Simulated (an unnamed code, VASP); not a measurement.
# WS2 (2H-WS2 monolayer) in two plane-wave programs, part 2 of 2

Aim: how closely do two programs agree when they are given the same cell, functional and k mesh? Of the first pair: The structure shown is the start of the unnamed-code relaxation below; VASP solves that cell, so the two are compared at the walk's first step.

VASP 6.6.1 and the unnamed code.

So far: Set-up; the unnamed code: relaxation, PBE with D3(BJ); VASP: single point, PBE with D3(BJ), start cell, pair 1.

### 3. VASP: single point, PBE with D3(BJ), start cell, pair 1 (continued)

Level of this step: PBE with D3(BJ), no spin polarisation; plane waves and PAW (S, W) (VASP).

Numbers of over 12 decimals in the logs are rounded to 6 here.

OUTCAR, selected parts (step 3):

```text
ion  position               nearest neighbor table
   1  0.333  0.667  0.293-   3 2.53   3 2.53   3 2.53
   2  0.333  0.667  0.406-   3 2.53   3 2.53   3 2.53
   3  0.000  0.000  0.349-   1 2.53   2 2.53   1 2.53   2 2.53   1 2.53   2 2.53

  LATTYP: Found a hexagonal cell.
 ALAT       =     3.1800000000
 C/A-ratio  =     9.6702012579

 Subroutine GETGRP returns: Found 12 space group operations
 (whereof  6 operations were pure point group operations)

The static configuration has the point symmetry C_3v.
 The point group associated with its full space group is D_3h.

 Found     19 irreducible k-points:

   k-points           NKPTS =     19   k-points in BZ     NKDIM =     19   number of bands    NBANDS=     15

   dimension x,y,z NGX =    24 NGY =   24 NGZ =  240
   dimension x,y,z NGXF=    48 NGYF=   48 NGZF=  480

   ENCUT  =  520.0 eV  38.22 Ry    6.18 a.u.   5.91  5.91 57.18*2*pi/ulx,y,z

   NELECT =      18.0000    total number of electrons

 k-points in reciprocal lattice and weights: Automatic mesh
   0.00000000  0.00000000  0.00000000       0.007
   0.08333333  0.00000000  0.00000000       0.042
   0.16666667 -0.00000000  0.00000000       0.042
   0.25000000 -0.00000000  0.00000000       0.042
   0.33333333  0.00000000  0.00000000       0.042
   0.41666667  0.00000000  0.00000000       0.042
   0.50000000 -0.00000000  0.00000000       0.021
   0.08333333  0.08333333  0.00000000       0.042
   0.16666667  0.08333333  0.00000000       0.083
[...]
0.33333333  0.25000000  0.00000000       0.083
   0.33333333  0.33333333  0.00000000       0.014

 dipolmoment           0.000000      0.000000      0.000008 electrons x Angstroem

 average (electrostatic) potential at core
       1 -94.7647       2 -94.7647       3 -49.3637

 E-fermi :  -2.6177

 k-point     1 :       0.0000    0.0000    0.0000
  band No.  band energies     occupation
    ...
      5      -5.3015      2.00000
      6      -5.3015      2.00000
      7      -4.2393      2.00000
      8      -4.2393      2.00000
      9      -3.9862      2.00000
     10      -0.7851      0.00000
     11      -0.7851      0.00000
     12      -0.5587      0.00000
     13      -0.5587      0.00000
     14       1.4239      0.00000
    ...

 k-point     2 :       0.0833    0.0000    0.0000
  band No.  band energies     occupation
    ...
      5      -5.6158      2.00000
      6      -5.1964      2.00000
      7      -4.4167      2.00000
      8      -4.3511      2.00000
      9      -3.9858      2.00000
     10      -1.0967      0.00000
     11      -0.8649      0.00000
     12      -0.6817      0.00000
     13      -0.3992      0.00000
     14       1.6983      0.00000
    ...

 k-point     3 :       0.1667   -0.0000    0.0000
  band No.  band energies     occupation
    ...
      5      -6.3088      2.00000
      6      -4.9148      2.00000
      7      -4.8281      2.00000
      8      -4.7310      2.00000
      9      -4.0701      2.00000
     10      -1.5683      0.00000
     11      -1.0247      0.00000
     12      -0.7341      0.00000
     13      -0.0562      0.00000
     14       2.1792      0.00000
    ...

 Edisp (eV)   -0.88521

  Total      -3.76335    -3.76335    -9.62185     0.00000     0.00000     0.00000
  in kB     -22.38918   -22.38918   -57.24290     0.00000     0.00000     0.00000
  external pressure =      -34.01 kB  Pullay stress =        0.00 kB

  energy-cutoff  :      520.00
  volume of cell :      269.31
      direct lattice vectors                 reciprocal lattice vectors
     3.180000000  0.000000000  0.000000000     0.314465409  0.181556674  0.000000000
    -1.590000000  2.753961000  0.000000000     0.000000000  0.363113348  0.000000000
     0.000000000  0.000000000 30.751240000     0.000000000  0.000000000  0.032519014

 POSITION                                       TOTAL-FORCE (eV/Angst)
 -----------------------------------------------------------------------------------
     -0.00000      1.83597      9.00000        -0.000000      0.000000      2.761260
     -0.00000      1.83597     12.47562        -0.000000      0.000000     -2.761260
      0.00000      0.00000     10.73781         0.000000     -0.000000      0.000000
 -----------------------------------------------------------------------------------
    total drift:                                0.000000     -0.000001      0.000107

  FREE ENERGIE OF THE ION-ELECTRON SYSTEM (eV)
  ---------------------------------------------------
  free  energy   TOTEN  =       -24.1278239355 eV

  energy  without entropy=      -24.1278238652  energy(sigma->0) =      -24.12782390

 vacuum level on the upper side and lower side of the slab         2.246         2.246

 total charge
# of ion       s       p       d       tot
------------------------------------------
    1        1.365   2.285   0.000   3.650
    2        1.365   2.285   0.000   3.650
    3        0.509   0.591   3.983   5.083
--------------------------------------------------
tot          3.239   5.161   3.983  12.383

[... 3 further parts left out ...]
```

This run has no spin polarisation, so a moment on W, if there is one, isn't seen. The data set W keeps the semicore shell frozen, which is cheaper and a little less accurate.

### 4. Side by side

Known differences besides the potentials themselves: the unnamed code cuts the interaction across the vacuum, VASP repeats the sheet with a dipole correction (LDIPOL); the data sets hold 26 valence electrons in the unnamed code (on its default PAW (the set named soft_2) files) and 18 in VASP; the cutoff is 420 eV in the unnamed code and 520 eV in VASP. Total energies have different zeros and are not compared.

Forces (eV/Å; atoms numbered as in POSCAR):

| atom | unnamed code x, y, z | VASP x, y, z |
| --- | --- | --- |
| S1 | 0.000, 0.000, 2.673 | 0.000, 0.000, 2.761 |
| S2 | 0.000, 0.000, -2.673 | 0.000, 0.000, -2.761 |
| W3 | 0.000, 0.000, 0.000 | 0.000, 0.000, 0.000 |

The forces differ by 42 meV/Å r.m.s., which is 3.2 % of the r.m.s. force of 1.302 eV/Å (both taken over all components). Where the cell holds vacuum, a pressure given here is an average over it and none of the material.

### 5. The unnamed code: relaxation, PBE with D3(BJ)

This run makes the geometry at which the two programs are then compared.

The structure compared here is the end of the unnamed-code relaxation.

This is the run of step 2 again, met here at its other cell.

### 6. VASP: single point, PBE with D3(BJ), relaxed cell, pair 2

The same cell, functional, mesh and smearing now go to VASP, with its own data sets.

INCAR reads:

```
SYSTEM = WS2
PREC = Accurate
ENCUT = 520
EDIFF = 1E-06
NELM = 120
ISMEAR = -1
SIGMA = 0.05
LREAL = .FALSE.
ALGO = Normal
GGA = PE
IVDW = 12
NBANDS = 15
LASPH = .TRUE.
LORBIT = 11
LWAVE = .FALSE.
LCHARG = .FALSE.
ISIF = 2
LDIPOL = .TRUE.
IDIPOL = 3
DIPOL = 0.5 0.5 0.349
LVHAR = .TRUE.
GGA_COMPAT = .FALSE.
EFERMI = MIDGAP
NELMDL = -8
```

POSCAR reads:

```
WS2
1.0
    3.1593878018      0.0000000000      0.0000000000
   -1.5796939009      2.7361100968      0.0000000000
    0.0000000000      0.0000000000     30.7512404653
S W
2 1
Direct
    0.3333333333      0.6666666667      0.2979309312
    0.3333333333      0.6666666667      0.4004350504
    0.0000000000      0.0000000000      0.3491829908
```

KPOINTS reads:

```
Automatic mesh
0
Gamma
12 12 1
0 0 0
```

PAW data sets: S and W (PBE family, release 64).

On the command line:

```sh
mpirun -np 1 vasp_std
```

What it wrote:

```text
[... set-up lines as in an earlier step ...]
 entering main loop
       N       E                     dE             d eps       ncg     rms          rms(c)
DAV:   1     0.142135933614E+03    0.14214E+03   -0.56931E+03   570   0.842E+02
DAV:   2    -0.621773050184E+01   -0.14835E+03   -0.13728E+03   976   0.161E+02
DAV:   3    -0.247580466376E+02   -0.18540E+02   -0.18333E+02   801   0.724E+01
DAV:   4    -0.251560033835E+02   -0.39796E+00   -0.39514E+00   776   0.131E+01
[...]
DAV:  24    -0.237190169510E+02   -0.17974E-05   -0.48243E-08   607   0.562E-04    0.363E-04
DAV:  25    -0.237190185107E+02   -0.15597E-05   -0.38677E-08   551   0.463E-04    0.189E-04
DAV:  26    -0.237190190970E+02   -0.58631E-06   -0.10605E-08   572   0.300E-04
   1 F= -.24648840E+02 E0= -.24648840E+02  d E =-.412789E-09
```

Parts of OUTCAR (step 6):

```text
 Edisp (eV)   -0.92982

  Total      -0.24679    -0.24679    -0.21214    -0.00000     0.00000     0.00000
  in kB      -1.48741    -1.48741    -1.27862    -0.00000     0.00000     0.00000
  external pressure =       -1.42 kB  Pullay stress =        0.00 kB

 POSITION                                       TOTAL-FORCE (eV/Angst)
 -----------------------------------------------------------------------------------
     -0.00000      1.82407      9.16175        -0.000000     -0.000000      0.058614
     -0.00000      1.82407     12.31387         0.000000      0.000000     -0.058614
      0.00000      0.00000     10.73781         0.000000      0.000000      0.000000
 -----------------------------------------------------------------------------------
    total drift:                                0.000000     -0.000000      0.000038

  FREE ENERGIE OF THE ION-ELECTRON SYSTEM (eV)
  ---------------------------------------------------
  free  energy   TOTEN  =       -24.6488403326 eV

  energy  without entropy=      -24.6488403322  energy(sigma->0) =      -24.64884033

[... 1 part as in an earlier step ...]

[... 2 further parts left out ...]
[key lines of the parts left out:]
E-fermi :  -2.4205
```

### 7. Differences

What differs besides the data sets and the points named for the pairs above, as far as they apply: the data sets hold 26 valence electrons in the unnamed code (on its default PAW (the set named soft_2) files) and 18 in VASP. Total energies have different zeros and are not compared.

Compared:

| quantity | unnamed code | VASP | difference |
| --- | --- | --- | --- |
| gap on the k mesh (eV) | 1.920 | 1.913 | +0.007 |

Forces (eV/Å; atoms numbered as in POSCAR):

| atom | unnamed code x, y, z | VASP x, y, z |
| --- | --- | --- |
| S1 | 0.000, 0.000, 0.000 | 0.000, 0.000, 0.059 |
| S2 | 0.000, 0.000, 0.000 | 0.000, 0.000, -0.059 |
| W3 | 0.000, 0.000, 0.000 | 0.000, 0.000, 0.000 |

The forces differ by 28 meV/Å r.m.s., where the r.m.s. force is 0.000 eV/Å in the unnamed code and 0.028 eV/Å in VASP: the atoms lie near their places of rest in the unnamed code, so a percentage would say little (all taken over all components). A gap on the mesh is an upper bound, since the band edges may lie between its points; neither run holds spin-orbit coupling, which can move the band edges of a compound of W. Where the cell holds vacuum, a pressure given here is an average over it and none of the material.

### 8. Outcome

* r.m.s. force difference (single point, PBE with D3(BJ), start cell, pair 1): 3.2 % of the r.m.s. force
* r.m.s. force difference (single point, PBE with D3(BJ), relaxed cell, pair 2): 28 meV/Å

What this shows: The r.m.s. force difference is 28 meV/Å (single point, PBE with D3(BJ), relaxed cell, pair 2), beyond the 12 meV/Å picked in this series as the mark of a large difference. The data sets hold unlike numbers of valence electrons (26 in the unnamed code and 18 in VASP), so part of the differences may come from the potentials. What causes the difference of the single point, PBE with D3(BJ), start cell, pair 1 pair stays open here. What causes the difference of the single point, PBE with D3(BJ), relaxed cell, pair 2 pair stays open here. How closely two codes agree says nothing of how well the functional describes the real material.

[Lines on the potential files, build, host, timing and source positions are cut from VASP's logs without a mark.]

[Logs are printed without paths, hosts, clocks, repeated set-up lines and the standing remarks that a program may print on its own settings, such as how far it seeks lower states.]

[Hosts, paths, dates, database ids (printed as entryN), source tags and the programs' standing remarks are cut or masked in the printed files.]

[VASP runs that did not converge can be left out without a line of their own.]
